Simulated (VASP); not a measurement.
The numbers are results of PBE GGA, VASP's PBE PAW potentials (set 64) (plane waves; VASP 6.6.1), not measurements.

VASP input:

**POSCAR**
```
MgSe
1
    0.0000000000     2.7300000000     2.7300000000
    2.7300000000     0.0000000000     2.7300000000
    2.7300000000     2.7300000000     0.0000000000
Mg Se
1 1
Direct
  0.0000000000   0.0000000000   0.0000000000
  0.5000000000   0.5000000000   0.5000000000
```

### KPOINTS
```
K-points
0
gamma
  2 2 2
0 0 0
```

**INCAR**
```
# general
SYSTEM =MgSe
PREC   =Accurate
ENCUT  =300   # plane-wave cut-off (eV)
LREAL  =.FALSE.   # projection in real space or not
LASPH  =.TRUE.   # aspherical one-centre terms

# electronic loop
EDIFF  =1E-6
NELM   =100
ALGO   =Normal
LMAXMIX=4

# smearing
ISMEAR =-1   # Fermi-Dirac
SIGMA  =0.01   # width (eV)

# functional
GGA    =PE   # PBE

# ions
ISIF   =2   # forces and stress, cell fixed

# output
LWAVE  =.FALSE.
LCHARG =.FALSE.
```

POTCAR, in this order: Mg Se (PBE.64 set). Program: vasp_std.

The resulting files:

OSZICAR:
```
       N       E                     dE             d eps       ncg     rms          rms(c)
DAV:   1     0.197817209933E+02    0.19782E+02   -0.24327E+03    48   0.494E+02
DAV:   2    -0.572782458826E+01   -0.25510E+02   -0.23415E+02    72   0.843E+01
DAV:   3    -0.644958802360E+01   -0.72176E+00   -0.72176E+00    64   0.210E+01
DAV:   4    -0.645181284485E+01   -0.22248E-02   -0.22248E-02    72   0.118E+00
DAV:   5    -0.645181336539E+01   -0.52054E-06   -0.52054E-06    64   0.198E-02    0.351E+00
DAV:   6    -0.592919587396E+01    0.52262E+00   -0.99255E-01    48   0.489E+00    0.228E+00
DAV:   7    -0.584022066208E+01    0.88975E-01   -0.52025E-01    56   0.373E+00    0.129E+00
DAV:   8    -0.584507352607E+01   -0.48529E-02   -0.18398E-02    48   0.107E+00    0.267E-01
DAV:   9    -0.584502760598E+01    0.45920E-04   -0.24179E-04    64   0.106E-01    0.165E-01
DAV:  10    -0.584512379022E+01   -0.96184E-04   -0.18693E-04    72   0.108E-01    0.344E-02
DAV:  11    -0.584512442160E+01   -0.63138E-06   -0.66481E-06    56   0.154E-02
   1 F= -.58451244E+01 E0= -.58451244E+01  d E =-.101405E-11
```

File OUTCAR:
```
------------------------ aborting loop because EDIFF is reached ----------------------------------------
  FORCE on cell =-STRESS in cart. coord.  units (eV):
  Direction    XX          YY          ZZ          XY          YZ          ZX
  --------------------------------------------------------------------------------------
  Total        2.0866124      2.0866124      2.0866124     -0.0000000     -0.0000000      0.0000000
  in kB       82.1550809     82.1550809     82.1550809     -0.0000000     -0.0000000      0.0000000
  external PRESSURE =      82.1550809 kB  Pullay stress =       0.0000000 kB
  volume of cell :       40.69
      direct lattice vectors                 reciprocal lattice vectors
     0.000000000  2.730000000  2.730000000    -0.183150183  0.183150183  0.183150183
     2.730000000  0.000000000  2.730000000     0.183150183 -0.183150183  0.183150183
     2.730000000  2.730000000  0.000000000     0.183150183  0.183150183 -0.183150183
 POSITION                                       TOTAL-FORCE (eV/Angst)
 -----------------------------------------------------------------------------------
      0.00000      0.00000      0.00000         0.000000     -0.000000     -0.000000
      2.73000      2.73000      2.73000        -0.000000      0.000000      0.000000
 -----------------------------------------------------------------------------------
    total drift:                               -0.000000     -0.000000      0.000000
  FREE ENERGIE OF THE ION-ELECTRON SYSTEM (eV)
  ---------------------------------------------------
  free  energy   TOTEN  =        -5.8451244216 eV

  energy  without entropy=       -5.8451244216  energy(sigma->0) =       -5.84512442
```
(Selected blocks of OUTCAR.)

The structure is a typed MgSe crystal (Fm-3m). The cell was not relaxed at this level. The k-mesh is coarse (spacing up to 1.00 per Å, 2π included), so the numbers may not be converged in it. The run is one of a series of settings (KPOINTS 2×2×2 Γ-centred mesh against the base run), some of them coarse on purpose.
